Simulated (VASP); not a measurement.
Input for VASP

**KPOINTS**
```
Automatic mesh
0
Gamma
13 13 7
0 0 0
```

File POSCAR:
```
Co
1
    1.2550000000    -2.1737240000     0.0000000000
    1.2550000000     2.1737240000     0.0000000000
    0.0000000000     0.0000000000     4.0700000000
Co
2
Direct
  0.3696407648   0.7259767651   0.2500000000
  0.6666670000   0.3333330000   0.7500000000
```

**INCAR**
```
SYSTEM = Co
PREC = Accurate
ENCUT = 400
EDIFF = 1E-6
NELM = 100
ALGO = Normal
LREAL = .FALSE.
LASPH = .TRUE.
ISMEAR = 1
SIGMA = 0.1
GGA = PE
LMAXMIX = 4
ISPIN = 2
MAGMOM = 1.8 1.8
LORBIT = 10
LWAVE = .FALSE.
LCHARG = .FALSE.
ISIF = 2
IBRION = 2
NSW = 2
EDIFFG = -0.01
```

POTCAR, in this order: Co (PBE.64 set). Program: vasp_std.

Output of the run:

### standard output
```
 POSCAR found type information on POSCAR Co
 POSCAR found :  1 types and       2 ions
 Reading from existing POTCAR
 Reading from existing POTCAR
 LDA part: xc-table for (Slater+PW92), standard interpolation
 POSCAR, INCAR and KPOINTS ok, starting setup
 WAVECAR not read
 entering main loop
       N       E                     dE             d eps       ncg     rms          rms(c)
DAV:   1     0.706526139552E+02    0.70653E+02   -0.70768E+03 20752   0.131E+03
DAV:   2    -0.142826983811E+02   -0.84935E+02   -0.78576E+02 20449   0.238E+02
DAV:   3    -0.161167535110E+02   -0.18341E+01   -0.17892E+01 24551   0.492E+01
DAV:   4    -0.161455982200E+02   -0.28845E-01   -0.28839E-01 29242   0.465E+00
DAV:   5    -0.161458045240E+02   -0.20630E-03   -0.20630E-03 25297   0.369E-01    0.146E+01
DAV:   6    -0.145185596529E+02    0.16272E+01   -0.14077E+01 22080   0.754E+01    0.716E+00
DAV:   7    -0.140806941316E+02    0.43787E+00   -0.19607E+00 22542   0.274E+01    0.379E+00
DAV:   8    -0.140614034730E+02    0.19291E-01   -0.20048E-02 28007   0.168E+00    0.173E+00
DAV:   9    -0.140463399662E+02    0.15064E-01   -0.64772E-03 28539   0.144E+00    0.471E-01
DAV:  10    -0.140459686344E+02    0.37133E-03   -0.14495E-03 27223   0.518E-01    0.373E-02
DAV:  11    -0.140459588454E+02    0.97890E-05   -0.38758E-05 23498   0.784E-02    0.321E-02
DAV:  12    -0.140459572459E+02    0.15995E-05   -0.37394E-06 24981   0.282E-02    0.145E-02
DAV:  13    -0.140459574611E+02   -0.21527E-06   -0.15078E-06 14281   0.191E-02
   1 F= -.14045957E+02 E0= -.14045714E+02  d E =-.140460E+02  mag=     3.2444
 curvature:   0.00 expect dE= 0.000E+00 dE for cont linesearch  0.000E+00
 trial: gam= 0.00000 g(F)=  0.844E-02 g(S)=  0.000E+00 ort = 0.000E+00 (trialstep = 0.100E+01)
 search vector abs. value=  0.844E-02
 bond charge predicted
       N       E                     dE             d eps       ncg     rms          rms(c)
DAV:   1    -0.140483382324E+02   -0.23810E-02   -0.15097E+00 20421   0.867E+00    0.564E-01
DAV:   2    -0.140531451754E+02   -0.48069E-02   -0.22572E-02 25432   0.183E+00    0.280E-01
DAV:   3    -0.140536364193E+02   -0.49124E-03   -0.74454E-04 25900   0.275E-01    0.731E-02
DAV:   4    -0.140534783364E+02    0.15808E-03   -0.19403E-04 22367   0.105E-01    0.416E-02
DAV:   5    -0.140534763888E+02    0.19476E-05   -0.48800E-05 25743   0.541E-02    0.122E-02
DAV:   6    -0.140534747424E+02    0.16465E-05   -0.36994E-06 21702   0.164E-02    0.472E-03
DAV:   7    -0.140534746828E+02    0.59540E-07   -0.38557E-07 11285   0.604E-03
   2 F= -.14053475E+02 E0= -.14053289E+02  d E =-.751722E-02  mag=     3.2436
 trial-energy change:   -0.007517  1 .order   -0.007499   -0.008445   -0.006553
 step:   3.8320(harm=  4.4648)  dis= 0.04991  next Energy=   -14.063172 (dE=-0.172E-01)
```

### OUTCAR
```
------------------------ aborting loop because EDIFF is reached ----------------------------------------
  FORCE on cell =-STRESS in cart. coord.  units (eV):
  Direction    XX          YY          ZZ          XY          YZ          ZX
  --------------------------------------------------------------------------------------
  Total       -0.6561606     -0.8219301     -0.7817683      0.2116426      0.0000000      0.0000000
  in kB      -47.3421774    -59.3024879    -56.4048076     15.2700774      0.0000000      0.0000000
  external PRESSURE =     -54.3498243 kB  Pullay stress =       0.0000000 kB
  volume of cell :       22.21
      direct lattice vectors                 reciprocal lattice vectors
     1.255000000 -2.173724000  0.000000000     0.398406375 -0.230020003  0.000000000
     1.255000000  2.173724000  0.000000000     0.398406375  0.230020003  0.000000000
     0.000000000  0.000000000  4.070000000     0.000000000  0.000000000  0.245700246
 POSITION                                       TOTAL-FORCE (eV/Angst)
 -----------------------------------------------------------------------------------
      1.36197      0.76874      1.01750        -0.210658     -0.091310      0.000000
      1.26803     -0.71874      3.05250         0.210658      0.091310     -0.000000
 -----------------------------------------------------------------------------------
    total drift:                                0.000008     -0.000017      0.000000
  FREE ENERGIE OF THE ION-ELECTRON SYSTEM (eV)
  ---------------------------------------------------
  free  energy   TOTEN  =       -14.0534746828 eV

  energy  without entropy=      -14.0529167532  energy(sigma->0) =      -14.05328871

 total charge

# of ion       s       p       d       tot
------------------------------------------
    1        0.480   0.503   7.244   8.227
    2        0.480   0.503   7.244   8.227
--------------------------------------------------
tot          0.960   1.006  14.488  16.454

 magnetization (x)

# of ion       s       p       d       tot
------------------------------------------
    1       -0.015  -0.055   1.717   1.647
    2       -0.015  -0.055   1.717   1.647
--------------------------------------------------
tot         -0.029  -0.111   3.434   3.294
```
(Selected blocks of OUTCAR.)

Problem. Read the log: what went wrong, and how is it fixed?

Solution. The cause: NSW is too small for the relaxation to finish. The run did not converge; its last values are not results. Against the sound run, the energy per atom (σ→0) increases by 0.006 eV/atom; the pressure goes up by 0.26 GPa; the largest force increases by 0.221 eV/Å; the cell moment stays essentially unchanged. To mend it, set NSW = 40.

The mended run (PBE GGA, plane waves, VASP's PBE PAW potentials (set 64)) converges, and its OSZICAR ends with
```
   4 F= -.14064673E+02 E0= -.14064403E+02  d E =-.187155E-01  mag=     3.2425
```

The compound is Co in the hcp structure. In the starting cell atoms are displaced from their ideal sites.
